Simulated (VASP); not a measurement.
Given:

```xyz
2
Lattice="1.3776 -2.3860 0.0000 1.3776 2.3860 0.0000 0.0000 0.0000 4.3412" Properties=species:S:1:pos:R:3 pbc="T T T"
Os     1.3776     0.7953     1.0853
Os     1.3776    -0.7953     3.2559
```

Computed with PBE GGA, VASP's PBE PAW potentials (set 64) (plane waves; VASP). Numerical set-up: 480 eV cut-off, 14×14×8 Γ-centred mesh, first-order Methfessel-Paxton smearing of 0.10 eV, potentials Os.

Each row applies one change to this cell, which was relaxed at other settings and keeps the small stress of the first row; at a fixed cut-off the stress holds a Pulay part, so it need not integrate to ΔE exactly. Stress is in GPa, positive when the cell is compressed.

| change | ΔE (meV/atom) | σxx | σyy | σzz | largest shear component, with its sign (GPa) | largest force (eV/Å) |
|---|---|---|---|---|---|---|
| none | 0.0 | 0.11 | 0.11 | 0.13 | 0.00 | 0.000 |
| atom 1 (Os) moved by 0.075 Å along x | 10.6 | 0.35 | 0.29 | 0.69 | 1.53 | 0.602 |
| atom 1 (Os) moved by 0.200 Å along x | ___ | ___ | ___ | ___ | ___ | ___ |
| atom 2 (Os) moved by 0.025 Å along y | 1.1 | -0.52 | 0.80 | 0.18 | 0.00 | 0.181 |
| atom 2 (Os) moved by 0.075 Å along x | 10.6 | 0.35 | 0.29 | 0.69 | -1.53 | 0.602 |

Question: Fill in the missing entries.

Answer: 
- atom 1 (Os) moved by 0.200 Å along x, ΔE (meV/atom): 85.2
- atom 1 (Os) moved by 0.200 Å along x, σxx: 0.63
- atom 1 (Os) moved by 0.200 Å along x, σyy: 1.11
- atom 1 (Os) moved by 0.200 Å along x, σzz: 5.90
- atom 1 (Os) moved by 0.200 Å along x, largest shear component, with its sign (GPa): 2.91
- atom 1 (Os) moved by 0.200 Å along x, largest force (eV/Å): 1.796

Failed runs are left out, and for metals the shear rows, which the mesh's noise covers.

The compound is Os in the hcp structure.
